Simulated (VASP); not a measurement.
# ZnGa3 (Fm-3m) in VASP: a series of runs

ZnGa3 is run at these levels: PBEsol; tasks: single point.

Program: VASP 6.6.1. These are calculated values, not measurements. Logs are shortened: lines on timing, memory, paths and dates and some standing lists are left out, and cuts for length are marked.

## Step 1: The cell of the first run

The structure is cubic, space group Fm-3m (No. 225). The conventional cell has a = 6.483 Å, b = 6.483 Å, c = 6.483 Å, α = 90.00°, β = 90.00°, γ = 90.00°. Zn (site symmetry m-3m) has 14 Ga at 2.81 to 3.24 Å within 3.7 Å. Within 3.7 Å of Ga (site symmetry m-3m) lie 8 Ga at 2.81 Å and 6 Zn at 3.24 Å. Ga (site symmetry -43m) has 4 Zn at 2.81 Å and 10 Ga at 2.81 to 3.24 Å within 3.7 Å.

## Step 2: Single point, PBEsol

INCAR reads:

```
SYSTEM = ZnGa3
  ALGO = Normal
  EDIFF = 1E-6
  ENCUT = 500
  GGA = PS
  GGA_COMPAT = .False.
  ISIF = 2
  ISMEAR = -1
  LASPH = .True.
  LCHARG = .True.
  LELF = .True.
  LREAL = .False.
  LVHAR = .True.
  LWAVE = .False.
  NBANDS = 34
  NELM = 120
  PREC = Accurate
  SIGMA = 0.1
```

KPOINTS reads:

```
k-points
0
Gamma
  6 6 6
  0 0 0
```

POSCAR reads:

```
ZnGa3
1.0
    0.0000000000      3.2415562552      3.2415562552
    3.2415562552      0.0000000000      3.2415562552
    3.2415562552      3.2415562552      0.0000000000
Zn Ga
1 3
Direct
    0.0000000000      0.0000000000      0.0000000000
    0.5000000000      0.5000000000      0.5000000000
    0.2500000000      0.2500000000      0.2500000000
    0.7500000000      0.7500000000      0.7500000000
```

Potentials or basis: VASP PAW PBE potentials, release 64 (Zn, Ga_d).

On the command line:

```sh
> cat potpaw_PBE.64/Zn/POTCAR potpaw_PBE.64/Ga_d/POTCAR > POTCAR
> mpirun -np 1 vasp_std > vasp.out
```

OUTCAR:

```text
SYSTEM = ZnGa3
   EDIFF = 1E-6
   ENCUT = 500
   GGA = PS
   ISIF = 2
   ISMEAR = -1
   LASPH = .True.
   LREAL = .False.
   NELM = 120
   PREC = Accurate

 ion  position               nearest neighbor table
   1  0.000  0.000  0.000-   4 2.81   4 2.81   4 2.81   3 2.81   4 2.81   3 2.81   3 2.81   3 2.81

   2  0.500  0.500  0.500-   3 2.81   3 2.81   3 2.81   3 2.81   4 2.81   4 2.81   4 2.81   4 2.81

   3  0.250  0.250  0.250-   1 2.81   1 2.81   1 2.81   1 2.81   2 2.81   2 2.81   2 2.81   2 2.81

   4  0.750  0.750  0.750-   2 2.81   2 2.81   2 2.81   1 2.81   2 2.81   1 2.81   1 2.81   1 2.81

  LATTYP: Found a face centered cubic cell.
 ALAT       =     6.4831125104

  Lattice vectors:

 A1 = (   0.0000000000,   3.2415562552,   3.2415562552)
 A2 = (   3.2415562552,   0.0000000000,   3.2415562552)
 A3 = (   3.2415562552,   3.2415562552,   0.0000000000)

Analysis of symmetry for initial positions (statically):
=====================================================================
 Subroutine PRICEL returns:
 Original cell was already a primitive cell.

 Routine SETGRP: Setting up the symmetry group for a
 face centered cubic supercell.

 Subroutine GETGRP returns: Found 48 space group operations
 (whereof 48 operations were pure point group operations)
 out of a pool of 48 trial point group operations.

The static configuration has the point symmetry O_h .

Analysis of symmetry for dynamics (positions and initial velocities):
=====================================================================
 Subroutine PRICEL returns:
 Original cell was already a primitive cell.

 Routine SETGRP: Setting up the symmetry group for a
 face centered cubic supercell.

 Subroutine GETGRP returns: Found 48 space group operations
 (whereof 48 operations were pure point group operations)
 out of a pool of 48 trial point group operations.

The dynamic configuration has the point symmetry O_h .

 Subroutine INISYM returns: Found 48 space group operations
 (whereof 48 operations are pure point group operations),
 and found     1 'primitive' translations

----------------------------------------------------------------------------------------

                                     Primitive cell

  volume of cell :      68.1225

  direct lattice vectors                    reciprocal lattice vectors
     0.000000000  3.241556255  3.241556255    -0.154246899  0.154246899  0.154246899
     3.241556255  0.000000000  3.241556255     0.154246899 -0.154246899  0.154246899
     3.241556255  3.241556255  0.000000000     0.154246899  0.154246899 -0.154246899

  length of vectors
     4.584252819  4.584252819  4.584252819     0.267163466  0.267163466  0.267163466

  position of ions in fractional coordinates (direct lattice)
     0.000000000  0.000000000  0.000000000
     0.500000000  0.500000000  0.500000000
     0.250000000  0.250000000  0.250000000
     0.750000000  0.750000000  0.750000000

  ion indices of the primitive-cell ions
   primitive index   ion index
                 1           1
                 2           2
                 3           3
                 4           4

----------------------------------------------------------------------------------------

 KPOINTS: k-points

Automatic generation of k-mesh.
 Grid dimensions read from file:
 generate k-points for:    6    6    6

 Generating k-lattice:

  Cartesian coordinates                     Fractional coordinates (reciprocal lattice)
    -0.025707816  0.025707816  0.025707816     0.166666667  0.000000000  0.000000000
     0.025707816 -0.025707816  0.025707816     0.000000000  0.166666667  0.000000000
     0.025707816  0.025707816 -0.025707816     0.000000000  0.000000000  0.166666667

  Length of vectors
     0.044527244  0.044527244  0.044527244

  Shift w.r.t. Gamma in fractional coordinates (k-lattice)
     0.000000000  0.000000000  0.000000000

 Subroutine IBZKPT returns following result:
 ===========================================

 Found     16 irreducible k-points:

 Following reciprocal coordinates:
            Coordinates               Weight
  0.000000  0.000000  0.000000      1.000000
  0.166667  0.000000  0.000000      8.000000
  0.333333  0.000000  0.000000      8.000000
  0.500000  0.000000  0.000000      4.000000
  0.166667  0.166667  0.000000      6.000000
  0.333333  0.166667  0.000000     24.000000
[... 8 lines left out ...]
 -0.333333  0.333333  0.166667     24.000000
 -0.333333  0.500000  0.166667     12.000000
   k-points           NKPTS =     16   k-points in BZ     NKDIM =     16   number of bands    NBANDS=     34
   number of dos      NEDOS =    301   number of ions     NIONS =      4
   total plane-waves  NPLWV =  46656
   dimension x,y,z NGX =    36 NGY =   36 NGZ =   36
   dimension x,y,z NGXF=    72 NGYF=   72 NGZF=   72
   ions per type =               1   3
   NGX,Y,Z   is equivalent  to a cutoff of  13.06, 13.06, 13.06 a.u.
   NGXF,Y,Z  is equivalent  to a cutoff of  26.11, 26.11, 26.11 a.u.
 SYSTEM =  ZnGa3
   PREC   = accura    normal or accurate (medium, high low for compatibility)
   ISTART =      0    job   : 0-new  1-cont  2-samecut
   ICHARG =      2    charge: 1-file 2-atom 10-const
   ISPIN  =      1    spin polarized calculation?
   LNONCOLLINEAR =      F non collinear calculations
   LSORBIT =      F    spin-orbit coupling
   LASPH  =      T    aspherical Exc in radial PAW
   ENCUT  =  500.0 eV  36.75 Ry    6.06 a.u.   8.36  8.36  8.36*2*pi/ulx,y,z
   NELM   =    120;   NELMIN=  2; NELMDL= -5     # of ELM steps
   EDIFF  = 0.1E-05   stopping-criterion for ELM
   LREAL  =      F    real-space projection
   EDIFFG = 0.1E-04   stopping-criterion for IOM
   NSW    =      0    number of steps for IOM
   IBRION =     -1    ionic relax: 0-MD 1-quasi-New 2-CG
   NFREE  =      0    steps in history (QN), initial steepest desc. (CG)
   ISIF   =      2    stress and relaxation
   ISYM   =      2    0-nonsym 1-usesym 2-fastsym
   POTIM  = 0.5000    time-step for ionic-motion
   TEBEG  =    0.0;   TEEND  =   0.0 temperature during run
   PSTRESS=    0.0 pullay stress
   NELECT =      51.0000    total number of electrons
   NUPDOWN=      -1.0000    fix difference up-down
   EMIN   =  10.00;   EMAX   =-10.00  energy-range for DOS
   EFERMI =   0.00;   METHOD = LEGACY
   ISMEAR =    -1;   SIGMA  =   0.10  broadening in eV -4-tet -1-fermi 0-gaus
   EFERMI_NEDOS =   21; number of points for ismear=-14 and -15
   IALGO  =     38    algorithm
   IMIX   =      4    mixing-type and parameters
     AMIX     =   0.40;   BMIX     =  1.00
     AMIX_MAG =   1.60;   BMIX_MAG =  1.00
  volume/ion in A,a.u.               =      17.03       114.93
  Fermi-wavevector in a.u.,A,eV,Ry     =   1.486511  2.809098 30.064979  2.209714
  Thomas-Fermi vector in A             =   2.599788
   LORBIT       =      0    0 simple, 1 ext, 2 COOP (PROOUT), +10 PAW based schemes
   GGA     = PS    functional components
   LHFCALC =     F    Hartree Fock is set to
   AEXX    =    0.0000 exact exchange contribution
   IVDW    =     0    specifies the selected vdW correction
   LEPSILON=     F    determine dielectric tensor
   LRPA    =     F    only Hartree local field effects (RPA)
 non-spin polarized calculation
  energy-cutoff  :      500.00
  volume of cell :       68.12
 maximum number of plane-waves:      1759
 NGX is ok and might be reduce to    36
   NGX = 17   NGY = 17   NGZ = 17

 number of electron      50.9999990 magnetization

 Free energy of the ion-electron system (eV)
  ---------------------------------------------------
  ext. energy  EPLUGINS =         0.00000000
  ---------------------------------------------------
  free energy    TOTEN  =       -11.24389968 eV

  energy without entropy =      -11.17143455  energy(sigma->0) =      -11.20766711

 E-fermi :   5.2467     XC(G=0): -11.5427

 val. band max:        5.1567159388   @ k =   0.5000   0.3333   0.1667
 cond. band min:       5.2566438622   @ k =  -0.3333   0.3333   0.1667
 fundamental gap:      0.0999279234
 Fermi energy:         5.2466763970

 k-point     1 :       0.0000    0.0000    0.0000
  band No.  band energies     occupation
      1      -9.6766      2.00000
      2      -9.6766      2.00000
      3      -9.6133      2.00000
      4      -9.6133      2.00000
      5      -9.6133      2.00000
      6      -9.5624      2.00000
[... 26 lines left out ...]
     33       9.0555      0.00000
     34      11.8149      0.00000

 k-point     2 :       0.1667    0.0000    0.0000
  band No.  band energies     occupation
      1      -9.6590      2.00000
      2      -9.6590      2.00000
      3      -9.6404      2.00000
      4      -9.6310      2.00000
      5      -9.6310      2.00000
      6      -9.5426      2.00000
[... 26 lines left out ...]
     33      11.2035      0.00000
     34      13.1923      0.00000

 k-point     3 :       0.3333    0.0000    0.0000
  band No.  band energies     occupation
      1      -9.6556      2.00000
      2      -9.6556      2.00000
      3      -9.6462      2.00000
      4      -9.6116      2.00000
      5      -9.6116      2.00000
      6      -9.5151      2.00000
[... 26 lines left out ...]
     33      13.8727      0.00000
     34      14.6908      0.00000
[... 408 lines left out ...]
 k-point    15 :      -0.3333    0.3333    0.1667
  band No.  band energies     occupation
      1      -9.6658      2.00000
      2      -9.6631      2.00000
      3      -9.6465      2.00000
      4      -9.6032      2.00000
      5      -9.5744      2.00000
      6      -9.5272      2.00000
[... 26 lines left out ...]
     33      14.5612      0.00000
     34      15.1034      0.00000

 k-point    16 :      -0.3333    0.5000    0.1667
  band No.  band energies     occupation
      1      -9.6660      2.00000
      2      -9.6649      2.00000
      3      -9.6484      2.00000
      4      -9.6320      2.00000
      5      -9.5527      2.00000
      6      -9.5398      2.00000
[... 26 lines left out ...]
     33      14.1189      0.00000
     34      14.1368      0.00000

------------------------ aborting loop because EDIFF is reached ----------------------------------------

  FORCE on cell =-STRESS in cart. coord.  units (eV):
  Direction    XX          YY          ZZ          XY          YZ          ZX
  --------------------------------------------------------------------------------------
  -------------------------------------------------------------------------------------
  Total        0.3483909      0.3483909      0.3483909      0.0000000     -0.0000000      0.0000000
  in kB        8.1938259      8.1938259      8.1938259      0.0000000     -0.0000000      0.0000000
  external PRESSURE =       8.1938259 kB  Pullay stress =       0.0000000 kB

 VOLUME and BASIS-vectors are now :
 -----------------------------------------------------------------------------
  energy-cutoff  :      500.00
  volume of cell :       68.12
      direct lattice vectors                 reciprocal lattice vectors
     0.000000000  3.241556255  3.241556255    -0.154246899  0.154246899  0.154246899
     3.241556255  0.000000000  3.241556255     0.154246899 -0.154246899  0.154246899
     3.241556255  3.241556255  0.000000000     0.154246899  0.154246899 -0.154246899

 POSITION                                       TOTAL-FORCE (eV/Angst)
 -----------------------------------------------------------------------------------
      0.00000      0.00000      0.00000         0.000000     -0.000000     -0.000000
      3.24156      3.24156      3.24156         0.000000     -0.000000     -0.000000
      1.62078      1.62078      1.62078         0.000000      0.000000      0.000000
      4.86233      4.86233      4.86233        -0.000000     -0.000000     -0.000000
 -----------------------------------------------------------------------------------
    total drift:                                0.000000      0.000000      0.000000

  FREE ENERGIE OF THE ION-ELECTRON SYSTEM (eV)
  ---------------------------------------------------
  free  energy   TOTEN  =       -11.2438996760 eV

  energy  without entropy=      -11.1714345453  energy(sigma->0) =      -11.20766711
```

It took 52 s on 1 thread of Intel Xeon 8481C, shared host; peak memory 0.21 GiB.

What came out:

* Free energy: -11.2439 eV
* Pressure: 0.8 GPa
* Band gap on the k mesh: zero (an odd number of electrons rules out a gap without spin polarisation)

Caveat: the PAW data sets were made with another functional, which shifts forces and pressure a little.

## Step 3: Single point, PBEsol

This run uses another cell than the first one, of 17.20 Å³/atom.

INCAR reads:

```
PREC     = Accurate       # precision mode
ENCUT    = 500            # plane-wave cutoff, eV
EDIFF    = 1E-6           # SCF threshold, eV
ISMEAR   = -1             # smearing method
SIGMA    = 0.1            # smearing width, eV
LREAL    = F              # projectors in reciprocal space
LASPH    = T              # aspherical terms in the spheres
NELM     = 120            # most SCF steps
ALGO     = Normal         # electronic algorithm
ISIF     = 2              # what is computed and relaxed
LWAVE    = F              # write WAVECAR
LCHARG   = T              # write CHGCAR
GGA      = PS             # functional
LELF     = T              # ELF
LVHAR    = T            
NBANDS   = 34             # bands
GGA_COMPAT= F
```

KPOINTS reads:

```
regular mesh
0
Gamma
  6 6 6
```

POSCAR reads:

```
ZnGa3
1.0
    0.0000000000      3.2524340423      3.2524340423
    3.2524340423      0.0000000000      3.2524340423
    3.2524340423      3.2524340423      0.0000000000
Zn Ga
1 3
Direct
    0.0000000000      0.0000000000      0.0000000000
    0.5000000000      0.5000000000      0.5000000000
    0.2500000000      0.2500000000      0.2500000000
    0.7500000000      0.7500000000      0.7500000000
```

Potentials or basis: VASP PAW PBE potentials, release 64 (Zn, Ga_d).

On the command line:

```sh
> cat potpaw_PBE.64/Zn/POTCAR potpaw_PBE.64/Ga_d/POTCAR > POTCAR
> mpirun -np 1 vasp_std > vasp.out
```

Wall time 59 s (1 thread of Intel Xeon 8481C, shared host); peak memory 0.22 GiB.

Results (log left out):

```yaml
Free_energy: -11.2458 eV
Pressure: 0.2 GPa
Band_gap_on_the_k_mesh: zero (an odd number of electrons rules out a gap without spin polarisation)
```

Levels at points of the mesh, in eV from the Fermi level:
```
           k point  band 23  band 24  band 25  band 26  band 27  band 28
(0.00, 0.00, 0.00)    -0.64     0.41     0.41     0.41     0.51     0.51
(0.50, 0.00, 0.00)    -2.16    -0.76    -0.76    -0.75    -0.36    -0.36
(0.50, 0.50, 0.00)    -3.85    -3.62    -3.62    -3.04     6.02     6.02
```

Caveat: the PAW data sets were made with another functional, which shifts forces and pressure a little.

The gap in the log of VASP goes by the Fermi energy; the results here count the filled bands.